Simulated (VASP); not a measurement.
Calculation: LDA (Ceperley-Alder, Perdew-Zunger), VASP's LDA PAW potentials (set 64) (plane waves; VASP 6.6.1).

The input files of a VASP run:

File KPOINTS:
```
Automatic mesh
0
Gamma
8 8 4
0 0 0
```

INCAR:
```
ALGO=Normal
EDIFF=1E-6
EDIFFG=-0.02
ENCUT=520
IBRION=2
ISIF=3
ISMEAR=0
LASPH=.TRUE.
LCHARG=.FALSE.
LREAL=.FALSE.
LWAVE=.FALSE.
NELM=100
NSW=60
PREC=Accurate
SIGMA=0.05
SYSTEM=SiC
```

File POSCAR:
```
SiC
1
    1.5288727672    -2.6480850727     0.0000000000
    1.5288727672     2.6480850727    -0.0000000000
    0.0000000000     0.0000000000     5.0217210332
Si C
2 2
Direct
  0.6666670000   0.3333330000   0.4995978560
  0.3333330000   0.6666670000   0.9995978560
  0.6666670000   0.3333330000   0.8754021440
  0.3333330000   0.6666670000   0.3754021440
```

POTCAR, in this order: Si C (LDA.64 set). Program: vasp_std.

The run wrote:

File OSZICAR:
```
       N       E                     dE             d eps       ncg     rms          rms(c)
DAV:   1     0.324780488764E+02    0.32478E+02   -0.75718E+03   720   0.120E+03
DAV:   2    -0.342852877389E+02   -0.66763E+02   -0.61599E+02  1016   0.190E+02
DAV:   3    -0.374300366494E+02   -0.31447E+01   -0.31269E+01   952   0.412E+01
DAV:   4    -0.374688070970E+02   -0.38770E-01   -0.38744E-01   856   0.542E+00
DAV:   5    -0.374695219274E+02   -0.71483E-03   -0.71437E-03   928   0.690E-01    0.131E+01
DAV:   6    -0.334575140115E+02    0.40120E+01   -0.11927E+01   872   0.220E+01    0.600E+00
DAV:   7    -0.333173094701E+02    0.14020E+00   -0.10181E+00   916   0.675E+00    0.246E+00
DAV:   8    -0.332792903687E+02    0.38019E-01   -0.60012E-02   832   0.175E+00    0.651E-01
DAV:   9    -0.332753051170E+02    0.39853E-02   -0.71348E-03   876   0.639E-01    0.129E-01
DAV:  10    -0.332753430058E+02   -0.37889E-04   -0.42612E-04   852   0.162E-01    0.630E-02
DAV:  11    -0.332753435309E+02   -0.52511E-06   -0.17735E-05   896   0.380E-02    0.175E-02
DAV:  12    -0.332753421713E+02    0.13597E-05   -0.26210E-06   680   0.110E-02    0.529E-03
DAV:  13    -0.332753421310E+02    0.40254E-07   -0.92443E-07   504   0.610E-03
   1 F= -.33275342E+02 E0= -.33275342E+02  d E =-.332753E+02
       N       E                     dE             d eps       ncg     rms          rms(c)
DAV:   1    -0.332754126218E+02   -0.70451E-04   -0.39877E-03   868   0.533E-01    0.483E-02
DAV:   2    -0.332753665571E+02    0.46065E-04   -0.15260E-04   900   0.112E-01    0.243E-02
DAV:   3    -0.332753411256E+02    0.25432E-04   -0.49231E-05   912   0.592E-02    0.420E-03
DAV:   4    -0.332753413978E+02   -0.27218E-06   -0.64230E-06   792   0.188E-02
   2 F= -.33275341E+02 E0= -.33275341E+02  d E =0.733252E-06
```

File OUTCAR:
```
------------------------ aborting loop because EDIFF is reached ----------------------------------------
  FORCE on cell =-STRESS in cart. coord.  units (eV):
  Direction    XX          YY          ZZ          XY          YZ          ZX
  --------------------------------------------------------------------------------------
  Total       -0.0160145     -0.0160145      0.0763290      0.0000000     -0.0000000      0.0000000
  in kB       -0.6313421     -0.6313420      3.0091328      0.0000000     -0.0000000      0.0000000
  external PRESSURE =       0.5821496 kB  Pullay stress =       0.0000000 kB
  volume of cell :       40.64
      direct lattice vectors                 reciprocal lattice vectors
     1.529239721 -2.648720655  0.000000000     0.326959857 -0.188770378  0.000000000
     1.529239721  2.648720655  0.000000000     0.326959857  0.188770378  0.000000000
     0.000000000  0.000000000  5.016690434     0.000000000  0.000000000  0.199334604
  FREE ENERGIE OF THE ION-ELECTRON SYSTEM (eV)
  ---------------------------------------------------
  free  energy   TOTEN  =       -33.2753413978 eV

  energy  without entropy=      -33.2753413978  energy(sigma->0) =      -33.27534140

 reached required accuracy - stopping structural energy minimisation
```
(Selected blocks of OUTCAR.)

### CONTCAR
```
SiC
   1.00000000000000
     1.5292397209643536   -2.6487206550922302    0.0000000000000000
     1.5292397209643536    2.6487206550922302    0.0000000000000000
     0.0000000000000000    0.0000000000000000    5.0166904339715641
  Si              C
     2     2
Direct
     0.6666669999999968    0.3333330000000032    0.4996425423004733
     0.3333330000000032    0.6666669999999968    0.9996425423004733
     0.6666669999999968    0.3333330000000032    0.8753574576995267
     0.3333330000000032    0.6666669999999968    0.3753574576995267
```

OUTCAR:
```
 val. band max:        8.4173775273   @ k =   0.0000   0.0000   0.0000

 cond. band min:      10.7960913384   @ k =   0.3750   0.2500   0.0000


 Fermi energy:         8.6782030340

 k-point     1 :       0.0000    0.0000    0.0000
  band No.  band energies     occupation
      1      -7.2040      2.00000
      2      -3.5148      2.00000
      3      -0.4030      2.00000
      4       7.0898      2.00000
      5       7.0899      2.00000
      6       8.3015      2.00000
      7       8.4173      2.00000
      8       8.4174      2.00000
      9      13.3198      0.00000
     10      14.8331      0.00000
     11      15.0702      0.00000
     12      15.0702      0.00000

 k-point     2 :       0.1250    0.0000    0.0000
  band No.  band energies     occupation
      1      -6.9288      2.00000
      2      -3.2799      2.00000
      3      -0.1490      2.00000
      4       5.7023      2.00000
      5       6.6480      2.00000
      6       7.4727      2.00000
      7       8.1092      2.00000
      8       8.2613      2.00000
      9      13.6465      0.00000
     10      14.8878      0.00000
     11      15.4056      0.00000
     12      15.5925      0.00000

 k-point     3 :       0.2500    0.0000    0.0000
  band No.  band energies     occupation
      1      -6.1202      2.00000
      2      -2.6288      2.00000
      3       0.5524      2.00000
      4       3.2442      2.00000
      5       5.4858      2.00000
      6       5.8619      2.00000
      7       7.3838      2.00000
      8       7.8126      2.00000
      9      12.4222      0.00000
     10      14.2051      0.00000
     11      15.8272      0.00000
     12      16.0582      0.00000

 k-point     4 :       0.3750    0.0000    0.0000
  band No.  band energies     occupation
      1      -4.8605      2.00000
      2      -1.9505      2.00000
      3       0.7326      2.00000
      4       2.1318      2.00000
      5       3.4063      2.00000
      6       5.2667      2.00000
...
```

The compound is SiC in the wurtzite structure, the rare 2H polytype. This run relaxes it. Its conduction band minimum lies at K (1/3, 1/3, 0), which the 8×8×4 mesh misses, so the minimum printed is that of a nearby mesh point and the gap read from it is too wide. Symmetry was kept, so distortions that lower it aren't found. The start is the result of an earlier pass.
